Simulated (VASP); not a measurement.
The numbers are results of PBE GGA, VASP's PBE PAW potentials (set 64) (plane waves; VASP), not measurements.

The input files of a VASP run:

### POSCAR
```
PbSe
4.3710870
  0.0000000000   0.7071067220   0.7071067220
  0.7071067220   0.0000000000   0.7071067220
  0.7071067220   0.7071067220   0.0000000000
Pb Se
1 1
Direct
 -0.0046850000   0.0055270000  -0.0026900000
  0.5046850000   0.4944730000   0.5026900000
```

**INCAR**
```
# general
SYSTEM  = PbSe
PREC    = Accurate
ENCUT   = 300   # plane-wave cut-off (eV)
LREAL   = .False.   # projection in real space or not
LASPH   = .True.   # aspherical one-centre terms

# electronic loop
EDIFF   = 1E-6
NELM    = 100   # most electronic steps
ALGO    = Normal
LMAXMIX = 4

# smearing
ISMEAR  = 0
SIGMA   = 0.05   # width (eV)

# functional
GGA     = PE   # PBE

# ions
ISIF    = 2

# output
LWAVE   = .False.
LCHARG  = .False.
```

File KPOINTS:
```
K-points
0
G
 7 7 7
```

POTCAR, in this order: Pb_d Se (PBE.64 set). Program: vasp_std.

Question: What does the run give for the energy per atom (σ→0)?

Answer: 
```yaml
energy per atom (σ→0): -4.097 eV/atom
```

File OSZICAR:
```
...
DAV:   6    -0.819630768931E+01    0.30651E+00   -0.82361E-01  6784   0.667E+00    0.154E+00
DAV:   7    -0.819160270677E+01    0.47050E-02   -0.13000E-01  5286   0.194E+00    0.859E-01
DAV:   8    -0.819502770558E+01   -0.34250E-02   -0.14404E-02  5062   0.152E+00    0.161E-01
DAV:   9    -0.819457535867E+01    0.45235E-03   -0.27953E-03  7336   0.578E-01    0.570E-02
DAV:  10    -0.819466068906E+01   -0.85330E-04   -0.22504E-04  5020   0.109E-01    0.198E-02
DAV:  11    -0.819466960029E+01   -0.89112E-05   -0.71221E-05  5574   0.948E-02    0.716E-03
DAV:  12    -0.819466971109E+01   -0.11079E-06   -0.41749E-06  6082   0.156E-02
   1 F= -.81946697E+01 E0= -.81946697E+01  d E =-.148555E-11
```

The structure comes from a computed database's PbSe entry; how it stands against other phases isn't given here. The cell was not relaxed at this level, atoms are displaced from their ideal sites.
